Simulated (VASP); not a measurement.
Level of theory: revTPSS meta-GGA, VASP's PBE PAW potentials (set 64) (plane waves; VASP).

The input files of a VASP run:

INCAR:
```
# general
SYSTEM   =  AgCl
PREC     =  Accurate
ENCUT    =  520
LREAL    =  .FALSE.
LASPH    =  .TRUE.

# electronic loop
EDIFF    =  1E-7
NELM     =  100
ALGO     =  Normal
LMAXMIX  =  4
LMIXTAU  =  .TRUE.

# smearing
ISMEAR   =  0
SIGMA    =  0.05

# functional
METAGGA  =  RTPSS

# ions
ISIF     =  2

# output
LWAVE    =  .FALSE.
LCHARG   =  .FALSE.
```

### POSCAR
```
AgCl
1
    0.0000000000     2.7049117290     2.7049117290
    2.7049117290     0.0000000000     2.7049117290
    2.7049117290     2.7049117290     0.0000000000
Ag Cl
1 1
Direct
  1.0000000000   0.0000000000   0.0000000000
  0.5000000000   0.5000000000   0.5000000000
```

**KPOINTS**
```
Automatic mesh
0
Gamma
8 8 8
0 0 0
```

POTCAR, in this order: Ag Cl (PBE.64 set). Program: vasp_std.

What VASP printed:

**OSZICAR**
```
       N       E                     dE             d eps       ncg     rms          rms(c)
DAV:   1     0.113539361226E+03    0.11354E+03   -0.91078E+03   762   0.129E+03
DAV:   2     0.969014653785E+01   -0.10385E+03   -0.97420E+02   904   0.262E+02
DAV:   3     0.560279753425E+01   -0.40873E+01   -0.40738E+01   884   0.579E+01
DAV:   4     0.557184189854E+01   -0.30956E-01   -0.30952E-01   849   0.571E+00
DAV:   5     0.557145964721E+01   -0.38225E-03   -0.38225E-03   884   0.610E-01    0.894E+00
DAV:   6     0.965207443653E+01    0.40806E+01   -0.81019E+00   754   0.384E+01    0.611E+00
DAV:   7     0.946069399945E+01   -0.19138E+00   -0.11750E-01   779   0.335E+00    0.437E+00
DAV:   8     0.962257760142E+01    0.16188E+00   -0.39775E-01   769   0.686E+00    0.102E+00
DAV:   9     0.952565638933E+01   -0.96921E-01   -0.10881E-01   754   0.488E+00    0.495E-01
DAV:  10     0.949788726516E+01   -0.27769E-01   -0.12890E-02   754   0.166E+00    0.405E-01
DAV:  11     0.949654327670E+01   -0.13440E-02   -0.51730E-04   764   0.292E-01    0.450E-01
DAV:  12     0.949291387015E+01   -0.36294E-02   -0.97142E-03   754   0.104E+00    0.262E-01
DAV:  13     0.948803138550E+01   -0.48825E-02   -0.14486E-03   754   0.488E-01    0.155E-01
DAV:  14     0.948800221766E+01   -0.29168E-04   -0.10845E-05   854   0.406E-02    0.135E-01
DAV:  15     0.948806184637E+01    0.59629E-04   -0.17505E-05   759   0.478E-02    0.122E-01
DAV:  16     0.948797890238E+01   -0.82944E-04   -0.12746E-04   754   0.179E-01    0.213E-02
DAV:  17     0.948795824043E+01   -0.20662E-04   -0.28072E-05   769   0.492E-02    0.123E-02
DAV:  18     0.948795830228E+01    0.61850E-07   -0.31323E-07   844   0.623E-03
   1 F= 0.94879583E+01 E0= 0.94879583E+01  d E =-.428268E-13
```

**OUTCAR**
```
------------------------ aborting loop because EDIFF is reached ----------------------------------------
  FORCE on cell =-STRESS in cart. coord.  units (eV):
  Direction    XX          YY          ZZ          XY          YZ          ZX
  --------------------------------------------------------------------------------------
  Total        0.8881160      0.8881160      0.8881160     -0.0000000     -0.0000000      0.0000000
  in kB       35.9493441     35.9493441     35.9493441     -0.0000000     -0.0000000      0.0000000
  external PRESSURE =      35.9493441 kB  Pullay stress =       0.0000000 kB
  volume of cell :       39.58
      direct lattice vectors                 reciprocal lattice vectors
     0.000000000  2.704911729  2.704911729    -0.184848916  0.184848916  0.184848916
     2.704911729  0.000000000  2.704911729     0.184848916 -0.184848916  0.184848916
     2.704911729  2.704911729  0.000000000     0.184848916  0.184848916 -0.184848916
  FREE ENERGIE OF THE ION-ELECTRON SYSTEM (eV)
  ---------------------------------------------------
  free  energy   TOTEN  =         9.4879583023 eV

  energy  without entropy=        9.4879583023  energy(sigma->0) =        9.48795830
```
(Selected blocks of OUTCAR.)

### OUTCAR
```
 val. band max:        4.7482016633   @ k =   0.5000   0.0000   0.0000

 cond. band min:       5.6463456648   @ k =   0.0000   0.0000   0.0000


 Fermi energy:         4.9882791104

 k-point     1 :       0.0000    0.0000    0.0000
  band No.  band energies     occupation
      1     -11.3985      2.00000
      2       1.9986      2.00000
      3       1.9986      2.00000
      4       1.9986      2.00000
      5       2.0084      2.00000
      6       2.0084      2.00000
      7       2.0084      2.00000
      8       2.0712      2.00000
      9       2.0712      2.00000
     10       5.6463      0.00000
     11      15.5774      0.00000
     12      15.5774      0.00000
     13      15.5774      0.00000

 k-point     2 :       0.1250    0.0000    0.0000
  band No.  band energies     occupation
      1     -11.3250      2.00000
      2       1.0964      2.00000
      3       1.2105      2.00000
      4       1.2105      2.00000
      5       2.0683      2.00000
      6       2.0683      2.00000
      7       2.3111      2.00000
      8       2.9480      2.00000
      9       2.9480      2.00000
     10       6.4117      0.00000
     11      14.0803      0.00000
     12      15.3132      0.00000
     13      15.3132      0.00000

 k-point     3 :       0.2500    0.0000    0.0000
  band No.  band energies     occupation
      1     -11.1387      2.00000
      2      -0.0769      2.00000
      3       0.5623      2.00000
      4       0.5623      2.00000
      5       2.2247      2.00000
      6       2.2247      2.00000
      7       2.5048      2.00000
      8       3.8200      2.00000
      9       3.8200      2.00000
     10       7.7721      0.00000
     11      12.4971      0.00000
     12      14.0329      0.00000
     13      14.0329      0.00000

 k-point     4 :       0.3750    0.0000    0.0000
  band No.  band energies     occupation
      1     -10.9382      2.00000
      2      -0.9646      2.00000
      3       0.1506      2.00000
...
```

The compound is AgCl in the rock salt structure. This cell is one point of a volume scan, at 0.94 of the reference volume.
